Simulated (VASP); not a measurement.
Something may be wrong with this VASP 6.6.1 calculation of TiCd3.

Contents of run.py:

```python
from ase.calculators.vasp import Vasp
from ase.io import read

atoms = read('TiCd3.xyz')
calc = Vasp(
    directory='calc',
    xc='optpbe-vdw',
    pp='PBE',
    setups={'base': 'minimal', 'Ti': '_sv_GW', 'Cd': '_GW'},
    prec='Accurate',
    encut=630,
    ediff=1e-06,
    ismear=1,
    sigma=0.2,
    lreal=False,
    lasph=True,
    nelm=97,
    algo='Normal',
    isif=3,
    lwave=False,
    lcharg=False,
    ibrion=2,
    nsw=30,
    ediffg=-0.005,
    kpts=[7, 7, 7],
    gamma=True,
    nbands=22,
)
atoms.calc = calc

print('energy (eV):', atoms.get_potential_energy())
print('free energy (eV):', atoms.get_potential_energy(force_consistent=True))
print('forces (eV/A):')
print(atoms.get_forces())
print('stress (eV/A^3, Voigt):', atoms.get_stress())
print('Fermi level (eV):', calc.get_fermi_level())
print('cell (A, degrees):', atoms.cell.cellpar())
print('volume (A^3):', atoms.get_volume())
print('scaled positions:')
print(atoms.get_scaled_positions())
```

File TiCd3.xyz:

```xyz
4
Lattice="0.0000000000 3.4255800000 3.4255800000 3.4255800000 0.0000000000 3.4255800000 3.4255800000 3.4255800000 0.0000000000" Properties=species:S:1:pos:R:3 pbc="T T T"
Ti    -0.0269524634      0.0019286015      0.0307651340
Cd     5.1367017425      5.1510446460      5.1218278742
Cd     3.4279333735      3.4243296633      3.4014365122
Cd     1.7374473248      1.7220493427      1.7187128278
```

Potentials or basis: VASP PAW PBE potentials, release 64 (Ti_sv_GW, Cd_GW).

Launch:

```sh
$ python run.py
```

Output:

```text
<dir> UserWarning: vdW has been enabled, however no location for the vdw_kernel.bindat file has been specified. Set ASE_VASP_VDW environment variable to copy the vdW kernel.
  warnings.warn(
Traceback (most recent call last):
  ...
ase.calculators.calculator.CalculationFailed: vasp in <dir> returned an error: 1 stderr is in vasp.out
```

OUTCAR:

```text
ENCUT = 630.000000
   EDIFF = 1.00e-06
[... 139 lines left out ...]
  0.142857 -0.142857 -0.142857      2.000000
  0.285714  0.285714  0.142857      2.000000
 [... further k-points ...]
```

Among its messages:

```text
The number of bands is not sufficient to hold all electrons. I am sorry, but this calculation does not make sense. If you want to calculate only selected states, you need to set either EFERMI or EREF. EREF specifies around which energy states are supposed to be calculated. I found NBANDS = 22, NELECT = 48. ---->  I REFUSE TO CONTINUE WITH THIS SICK JOB ... BYE!!! <----
```

Problem. Diagnose the run.

Solution. The input was rejected before any iteration. The input holds a flaw that was put in on purpose: too few bands (NBANDS = 22).

Run time: the optPBE-vdW cell relaxation behind this (4 atoms in its input) lasted 2.1 s of wall time on one MPI rank of Intel Xeon 6975P-C (Granite Rapids). The host was shared with other jobs, which can slow a run.
